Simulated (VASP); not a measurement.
Data:

```
CELL_PARAMETERS angstrom
      2.07700     0.00000     0.00000
      0.00000     2.07700     0.00000
      0.00000     0.00000     2.07700
ATOMIC_POSITIONS crystal
  O  0.00000 0.00000 0.00000
```

The numbers are results of r2SCAN meta-GGA, VASP's PBE PAW potentials (set 64) (plane waves; VASP 6.6.1), not measurements. Run without spin polarisation, with 520 eV cut-off, 11×11×11 Γ-centred mesh, Gaussian smearing of 0.050 eV, potentials O.

Energy and stress use the plane-wave basis of the starting cell.

Problem. The ions, cell shape and volume are relaxed. What does this cell relax into?

Solution. 
```
CELL_PARAMETERS angstrom
      1.96949     0.00000     0.00000
      0.00000     1.96949     0.00000
      0.00000     0.00000     1.96949
ATOMIC_POSITIONS crystal
  O  0.00000 0.00000 0.00000
```
Space group Pm-3m (221), at a tolerance of 0.03 Å.

Problem. How do energy and volume change from the first to the last step?

Solution. The energy (σ→0) changes by -106.1 meV/atom and the volume by -14.7 %, in 3 ionic steps.

The structure was generated: O was put into the simple-cubic type (Pm-3m), a hypothetical phase: real oxygen is made of O₂ molecules at ordinary pressure. Magnetic states weren't tried. This run relaxes it. Symmetry was kept, so distortions that lower it aren't found.
